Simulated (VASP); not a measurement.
# MoSeS in VASP: single point with PBEsol+D4

Aim: the single point of MoSeS with PBEsol+D4.

All numbers are computed with VASP 6.6.1; they aren't measurements. Logs are shortened: lines on timing, memory, paths and dates and some standing lists are left out, and cuts for length are marked.

### 1 The cell of the first run

The cell holds a sheet with vacuum, 3 atoms: a = 3.185 Å, b = 3.185 Å, c = 30.200 Å, α = 90.00°, β = 90.00°, γ = 120.00°.

### 2 Single point, PBEsol+D4

File INCAR:

```
  PREC = Accurate
  ENCUT = 400
  EDIFF = 1E-6
  ISMEAR = 0
  SIGMA = 0.03
  LREAL = False
  LASPH = True
  NELM = 120
  ALGO = Normal
  ISIF = 2
  LWAVE = False
  LCHARG = False
  LDIPOL = True
  IDIPOL = 3
  DIPOL = 0.5 0.5 0.284
  GGA = PS
  IVDW = 13
  NBANDS = 20
  GGA_COMPAT = False
  NELMDL = -8
```

File KPOINTS:

```
Automatic mesh
0
Gamma
  12 12 1
```

File POSCAR:

```
MoSeS
1.0
    3.1854259870      0.0000000000      0.0000000000
   -1.5927129935      2.7586598266      0.0000000000
    0.0000000000      0.0000000000     30.1999999990
S Mo Se
1 1 1
Direct
    0.6666666667      0.3333333333      0.2314826610
    0.3333333333      0.6666666667      0.2820826223
    0.6666666667      0.3333333333      0.3384214717
```

Potentials or basis: VASP PAW PBE potentials, release 64 (S, Mo_sv, Se).

Run with:

```sh
$ cat potpaw_PBE.64/S/POTCAR potpaw_PBE.64/Mo_sv/POTCAR potpaw_PBE.64/Se/POTCAR > POTCAR
$ mpirun -np 1 vasp_std > vasp.out
```

OUTCAR:

```text
PREC = Accurate
   ENCUT = 400
   EDIFF = 1E-6
   ISMEAR = 0
   LREAL = False
   LASPH = True
   NELM = 120
   ISIF = 2
   GGA = PS
   IVDW = 13
   NELMDL = -8

 ion  position               nearest neighbor table
   1  0.667  0.333  0.231-   2 2.39   2 2.39   2 2.39
   2  0.333  0.667  0.282-   1 2.39   1 2.39   1 2.39   3 2.51   3 2.51   3 2.51
   3  0.667  0.333  0.338-   2 2.51   2 2.51   2 2.51

  LATTYP: Found a hexagonal cell.
 ALAT       =     3.1854259870
 C/A-ratio  =     9.4806786038

  Lattice vectors:

 A1 = (   3.1854259870,   0.0000000000,   0.0000000000)
 A2 = (  -1.5927129935,   2.7586598266,   0.0000000000)
 A3 = (   0.0000000000,   0.0000000000,  30.1999999990)

Analysis of symmetry for initial positions (statically):
=====================================================================
 Subroutine PRICEL returns:
 Original cell was already a primitive cell.

 Routine SETGRP: Setting up the symmetry group for a
 hexagonal supercell.

 Subroutine GETGRP returns: Found  6 space group operations
 (whereof  6 operations were pure point group operations)
 out of a pool of 24 trial point group operations.

The static configuration has the point symmetry C_3v.

Analysis of symmetry for dynamics (positions and initial velocities):
=====================================================================
 Subroutine PRICEL returns:
 Original cell was already a primitive cell.

 Routine SETGRP: Setting up the symmetry group for a
 hexagonal supercell.

 Subroutine GETGRP returns: Found  6 space group operations
 (whereof  6 operations were pure point group operations)
 out of a pool of 24 trial point group operations.

The dynamic configuration has the point symmetry C_3v.

 Subroutine INISYM returns: Found  6 space group operations
 (whereof  6 operations are pure point group operations),
 and found     1 'primitive' translations

----------------------------------------------------------------------------------------

                                     Primitive cell

  volume of cell :     265.3827

  direct lattice vectors                    reciprocal lattice vectors
     3.185425987  0.000000000  0.000000000     0.313929755  0.181247429  0.000000000
    -1.592712993  2.758659827  0.000000000     0.000000000  0.362494857  0.000000000
     0.000000000  0.000000000 30.199999999     0.000000000  0.000000000  0.033112583

  length of vectors
     3.185425987  3.185425987 30.199999999     0.362494857  0.362494857  0.033112583

[... 81 lines left out ...]
   NFREE  =      0    steps in history (QN), initial steepest desc. (CG)
   ISIF   =      2    stress and relaxation
   ISYM   =      2    0-nonsym 1-usesym 2-fastsym
   POTIM  = 0.5000    time-step for ionic-motion
   TEBEG  =    0.0;   TEEND  =   0.0 temperature during run
   PSTRESS=    0.0 pullay stress
   NELECT =      26.0000    total number of electrons
   NUPDOWN=      -1.0000    fix difference up-down
   EMIN   =  10.00;   EMAX   =-10.00  energy-range for DOS
   EFERMI =   0.00;   METHOD = LEGACY
   ISMEAR =     0;   SIGMA  =   0.03  broadening in eV -4-tet -1-fermi 0-gaus
   EFERMI_NEDOS =   21; number of points for ismear=-14 and -15
   IALGO  =     38    algorithm
   IMIX   =      4    mixing-type and parameters
     AMIX     =   0.40;   BMIX     =  1.00
     AMIX_MAG =   1.60;   BMIX_MAG =  1.00
  volume/ion in A,a.u.               =      88.46       596.96
  Fermi-wavevector in a.u.,A,eV,Ry     =   0.754701  1.426179  7.749525  0.569574
  Thomas-Fermi vector in A             =   1.852428
   LORBIT       =      0    0 simple, 1 ext, 2 COOP (PROOUT), +10 PAW based schemes
   GGA     = PS    functional components
   LHFCALC =     F    Hartree Fock is set to
   AEXX    =    0.0000 exact exchange contribution
   IVDW    =    13    specifies the selected vdW correction
   LEPSILON=     F    determine dielectric tensor
   LRPA    =     F    only Hartree local field effects (RPA)
 non-spin polarized calculation
 Gauss-broadening in eV      SIGMA  =   0.03
  energy-cutoff  :      400.00
  volume of cell :      265.38
 maximum number of plane-waves:      4859
 NGX is ok and might be reduce to    24
   NGX = 11   NGY = 11   NGZ = 99

 number of electron      26.0000000 magnetization

 dipolmoment           0.000000      0.000000     -0.034368 electrons x Angstroem

 Free energy of the ion-electron system (eV)
  ---------------------------------------------------
  ext. energy  EPLUGINS =         0.00000000
  ---------------------------------------------------
  free energy    TOTEN  =       -22.47686219 eV

  energy without entropy =      -22.47686219  energy(sigma->0) =      -22.47686219

 E-fermi :  -2.9074     XC(G=0):  -2.6536

 val. band max:       -3.0853150688   @ k =   0.3333   0.3333   0.0000
 cond. band min:      -1.3506295306   @ k =   0.1667   0.1667   0.0000
 fundamental gap:      1.7346855382
 Fermi energy:        -2.9074361774

 k-point     1 :       0.0000    0.0000    0.0000
  band No.  band energies     occupation
      1     -63.7281      2.00000
      2     -37.9600      2.00000
      3     -37.6966      2.00000
      4     -37.6966      2.00000
      5     -17.5186      2.00000
      6     -16.1415      2.00000
[... 426 lines left out ...]
     19       4.0986      0.00000
     20       6.3754      0.00000

------------------------ aborting loop because EDIFF is reached ----------------------------------------

 vacuum level on the upper side and lower side of the slab       (xc-potential included)        -0.355         0.338

  DFT-D4 for vdW energy calculation

  Edisp (eV):   -0.54112

  FORCE on cell =-STRESS in cart. coord.  units (eV):
  Direction    XX          YY          ZZ          XY          YZ          ZX
  --------------------------------------------------------------------------------------
  -------------------------------------------------------------------------------------
  Total      -0.04071    -0.04071    -0.02716     0.00000     0.00000     0.00000
  in kB      -0.24575    -0.24575    -0.16400     0.00000     0.00000     0.00000
  external pressure =       -0.22 kB  Pullay stress =        0.00 kB

 VOLUME and BASIS-vectors are now :
 -----------------------------------------------------------------------------
  energy-cutoff  :      400.00
  volume of cell :      265.38
      direct lattice vectors                 reciprocal lattice vectors
     3.185425987  0.000000000  0.000000000     0.313929755  0.181247429  0.000000000
    -1.592712993  2.758659827  0.000000000     0.000000000  0.362494857  0.000000000
     0.000000000  0.000000000 30.199999999     0.000000000  0.000000000  0.033112583

 POSITION                                       TOTAL-FORCE (eV/Angst)
 -----------------------------------------------------------------------------------
      1.59271      0.91955      6.99078        -0.000000     -0.000000     -0.001425
     -0.00000      1.83911      8.51890        -0.000000      0.000000     -0.043412
      1.59271      0.91955     10.22033         0.000000     -0.000000      0.044837
 -----------------------------------------------------------------------------------
    total drift:                                0.000000     -0.000000      0.000375

  FREE ENERGIE OF THE ION-ELECTRON SYSTEM (eV)
  ---------------------------------------------------
  free  energy   TOTEN  =       -23.0179802302 eV

  energy  without entropy=      -23.0179802302  energy(sigma->0) =      -23.01798023

 vacuum level on the upper side and lower side of the slab         2.202         2.910
```

stdout:

```text
POSCAR found type information on POSCAR S MoSe
 POSCAR found :  3 types and       3 ions
 scaLAPACK will be used
 -----------------------------------------------------------------------------
|                                                                             |
|                                                                             |
|     You enforced a specific xc type in the INCAR file but a different       |
|     I HOPE YOU KNOW WHAT YOU ARE DOING!                                     |
|                                                                             |
 -----------------------------------------------------------------------------

 LDA part: xc-table for (Slater+PW92), standard interpolation
 POSCAR, INCAR and KPOINTS ok, starting setup
 FFT: planning ... GRIDC
 FFT: planning ... GRID_SOFT
 FFT: planning ... GRID
 WAVECAR not read
 entering main loop
```

Wall time 2.9 min (1 thread of Intel Xeon (Emerald Rapids), shared host); peak memory 0.34 GiB.

What came out:

- Free energy: -23.0180 eV
- Largest force: 0.045 eV/Å
- Band gap on the k mesh: 1.73 eV (least direct gap 1.76 eV)
- Dispersion energy per atom: -0.180 eV

Forces in eV/Å, atoms in the order of the input:
```
S    0.000  0.000 -0.001
Mo   0.000  0.000 -0.043
Se   0.000  0.000  0.045
```

Caveat: the PAW data sets were made with another functional, which shifts forces and pressure a little.
